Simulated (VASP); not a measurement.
VASP runs on Sn (diamond) share one base input (PBE GGA, plane waves, VASP's PBE PAW potentials (set 64)) and change the settings named in each case.

### POSCAR
```
Sn
1
    0.0000000000     3.3093900000     3.3093900000
    3.3093900000     0.0000000000     3.3093900000
    3.3093900000     3.3093900000     0.0000000000
Sn
2
Direct
  0.0000000000   0.0000000000   0.0000000000
  0.2500000000   0.2500000000   0.2500000000
```

### INCAR
```
SYSTEM  =  Sn
PREC  =  Accurate; ENCUT  =  400; LREAL  =  .FALSE.
LASPH  =  .TRUE.
EDIFF  =  1E-6; NELM  =  100; ALGO  =  Normal
LMAXMIX  =  4
ISMEAR  =  0; SIGMA  =  0.05
GGA  =  PE
ISIF  =  2
LWAVE  =  .FALSE.; LCHARG  =  .FALSE.
```

KPOINTS:
```
Automatic
0
G
6 6 6
0 0 0
```

POTCAR, in this order: Sn_d (PBE.64 set). Program: vasp_std.

```json
[
 {"change": "base run", "E(σ→0) (eV/atom)": "-3.8288", "pressure (GPa)": "0.59", "plane waves": "1363"},
 {"change": "PREC = Low", "E(σ→0) (eV/atom)": "-3.8291", "pressure (GPa)": "0.56", "plane waves": "1363"},
 {"change": "PREC = Normal", "E(σ→0) (eV/atom)": "-3.8288", "pressure (GPa)": "0.60", "plane waves": "1363"},
 {"change": "PREC = Single", "E(σ→0) (eV/atom)": "-3.8294", "pressure (GPa)": "0.58", "plane waves": "1363"},
 {"change": "ADDGRID = .TRUE.", "E(σ→0) (eV/atom)": "-3.8288", "pressure (GPa)": "0.59", "plane waves": "1363"},
 {"change": "LASPH = .FALSE.", "E(σ→0) (eV/atom)": "-3.8286", "pressure (GPa)": "0.59", "plane waves": "1363"},
 {"change": "LREAL = Auto", "E(σ→0) (eV/atom)": "-3.8290", "pressure (GPa)": "0.59", "plane waves": "1363"}
]
```

The compound is Sn in the diamond structure, grey tin, stable below 13 °C. The cell was not relaxed at this level.
